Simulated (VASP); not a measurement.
OSZICAR of a VASP run on Ca (fcc):

File OSZICAR:
```
       N       E                     dE             d eps       ncg     rms          rms(c)
DAV:   1     0.594646648137E+02    0.59465E+02   -0.42683E+03  4454   0.570E+02
DAV:   2    -0.577358641055E+00   -0.60042E+02   -0.59235E+02  5396   0.172E+02
DAV:   3    -0.190051101454E+01   -0.13232E+01   -0.13108E+01  6106   0.241E+01
DAV:   4    -0.193801690697E+01   -0.37506E-01   -0.37483E-01  5334   0.359E+00
DAV:   5    -0.193880432420E+01   -0.78742E-03   -0.78740E-03  5946   0.382E-01    0.224E+00
DAV:   6    -0.193237095270E+01    0.64334E-02   -0.87753E-03  4911   0.920E-01    0.137E+00
DAV:   7    -0.193072023316E+01    0.16507E-02   -0.15223E-02  4726   0.123E+00    0.102E-01
DAV:   8    -0.193032761297E+01    0.39262E-03   -0.14829E-03  5058   0.349E-01    0.213E-02
DAV:   9    -0.193034077914E+01   -0.13166E-04   -0.11131E-04  5923   0.700E-02    0.438E-03
DAV:  10    -0.193034155308E+01   -0.77395E-06   -0.52388E-06  5901   0.176E-02
   1 F= -.19303416E+01 E0= -.19304693E+01  d E =0.383202E-03
```

### Question
Which electronic solver shows in the log?

### Answer
It is blocked Davidson (ALGO = Normal, or the opening steps of other solvers). The INCAR had ALGO = Normal.

### Question
Can the final energy be trusted as converged?

### Answer
Self-consistency was reached. It stopped with EDIFF = 1E-6, NELM = 100 (PBE GGA, plane waves, VASP's PBE PAW potentials (set 64)).

The compound is Ca in the fcc structure. The cell was not relaxed at this level, and it is strained from cubic to face-centred orthorhombic. The run is one of a series of settings (NBANDS = 13 against the base run), some of them coarse on purpose.
